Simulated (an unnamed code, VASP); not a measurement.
**TeWSe: VASP beside the unnamed code**

File INCAR:

```
SYSTEM = TeWSe
PREC = Accurate
ENCUT = 520
EDIFF = 1E-6
ISMEAR = 0
SIGMA = 0.04
LREAL = .False.
LASPH = .True.
NELM = 100
ALGO = Normal
ISIF = 2
LWAVE = .False.
LCHARG = .False.
LDIPOL = .True.
IDIPOL = 3
DIPOL = 0.5 0.5 0.645
GGA = PS
IVDW = 13
NBANDS = 20
```

Contents of KPOINTS:

```
Automatic mesh
0
Gamma
  12 12 1
  0 0 0
```

POSCAR

```
TeWSe
1.0
    3.4112733953      0.0000000000      0.0000000000
   -1.7056366976      2.9542494195      0.0000000000
    0.0000000000      0.0000000000     25.3200000000
Se W Te
1 1 1
Direct
    0.6666666667      0.3333333333      0.5785570010
    0.3333333333      0.6666666667      0.6419054944
    0.6666666667      0.3333333333      0.7150389621
```

Input for the unnamed code:

```yaml
crystal:
  lattice:
    - [3.4112733953, 0.0, 0.0]
    - [-1.7056366976, 2.9542494195, 0.0]
    - [0.0, 0.0, 25.32]
  atoms:
    - { symbol: Se, position: [0.6666666667, 0.3333333333, 0.578557001] }
    - { symbol: W, position: [0.3333333333, 0.6666666667, 0.6419054944] }
    - { symbol: Te, position: [0.6666666667, 0.3333333333, 0.7150389621] }
basis:
  ecutwfc: 420
kpoints:
  mp_grid: { grid: [12, 12, 1] }
hamiltonian:
  xc: pbesol
  dispersion: d4
  pseudopotentials: { kind: paw, paw: { folder: soft_1 } }
scf:
  occupations: { method: gaussian, width: 0.04 }
  n_extra_bands: 7
  max_iter: 160
output:
  forces: true
  eigenvalues: true
  write_density: true
  write_potential: true
  elf: true
  volumetric_format: npy
efield:
  axis: 3
  dipole_correction: true
```

Alike in both runs: task single point; functional PBEsol; dispersion D4; k mesh 12 × 12 × 1; occupations gaussian, width 0.04 eV; no spin polarisation.

```csv
,VASP,unnamed code
version,VASP 6.6.1,unnamed code
potentials or method,"VASP PAW PBE potentials, release 64 (Se, W_sv, Te)","scalar-relativistic, plane waves, PAW"
plane-wave cutoff (eV),520,420
valence electrons in the cell,26,46
```

The unnamed code gave:

- gap on the k mesh at the Fermi level (eV): 1.38
- least direct gap on the mesh (eV): 1.38
- rms of the force components (eV/Å): 0.006

Which values does VASP return?

gap on the k mesh at the Fermi level (eV): 1.38; least direct gap on the mesh (eV): 1.38; rms of the force components (eV/Å): 0.027.

Atom by atom the forces differ by 0.021 eV/Å (rms over components). The two sets of potentials don't hold the same shells in valence. The unnamed code warned: «pseudo_functional_mismatch».

Caveats: the PAW data sets were made with another functional, which shifts forces and pressure a little (VASP); spin-orbit coupling is left out, which moves the levels of the heavy elements. Expect the measured gap to be larger: semilocal functionals such as PBEsol lack the derivative discontinuity.

How long it took:

- unnamed code: 6.6 s of wall time on 2 threads of an Intel Xeon 6975P-C (Granite Rapids), started by `dft run input.yaml --threads 2 --pin off --max-ram 5120MiB --backend cpu --events-out ev --progress --plain --runs-dir out`.

Each run was timed once on a shared host, so it is rough. A run may also have computed things that aren't shown. The unnamed code was a development build. These times show the scale of the cost.
